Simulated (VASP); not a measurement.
A run of VASP 6.6.1 is set up as follows.

INCAR

```
SYSTEM = YbSi2
  PREC = Accurate
  ENCUT = 600
  EDIFF = 1E-7
  ISMEAR = 0
  SIGMA = 0.1
  LREAL = .FALSE.
  LASPH = .TRUE.
  NELM = 60
  ALGO = Normal
  ISIF = 3
  LWAVE = .FALSE.
  LCHARG = .FALSE.
  GGA = PS
  IBRION = 2
  NSW = 100
  EDIFFG = -0.005
```

KPOINTS

```
Automatic mesh
0
G
  12 12 12
  0 0 0
```

POSCAR

```
YbSi2
1.0
    4.0085549365      0.0000000001      0.0000000000
   -2.0042774683      3.4715104074      0.0000000000
    0.0000000000      0.0000000000      3.8284833703
Yb Si
1 2
Direct
    0.0000000000      0.0000000000      0.0000000000
    0.3333333333      0.6666666667      0.5000000000
    0.6666666667      0.3333333333      0.5000000000
```

Potentials or basis: VASP PAW PBE potentials, release 64 (Yb, Si).

Command:

```bash
$ cat potpaw_PBE.64/Yb/POTCAR potpaw_PBE.64/Si/POTCAR > POTCAR
$ mpirun -np 1 vasp_std > vasp.out
```

(1) Estimate the relaxed cell.

(2) What does it give for the band gap on the k mesh?

(3) Estimate the relaxed volume.

Results:

(1) a = 4.006 Å, b = 4.006 Å, c = 3.818 Å, α = 90.00°, β = 90.00°, γ = 120.00°.

(2) zero (bands 16 and 17 overlap by 0.90 eV).

(3) 17.69 Å³/atom.

Caveat: the PAW data sets were made with another functional, which shifts forces and pressure a little; spin-orbit coupling is left out, which moves the levels of the heavy elements.

The PBEsol cell relaxation behind this (3 atoms in its input) took 20 min of wall time on one MPI rank of Intel Xeon Platinum 8375C (Ice Lake). The host was shared, so the time is rough.
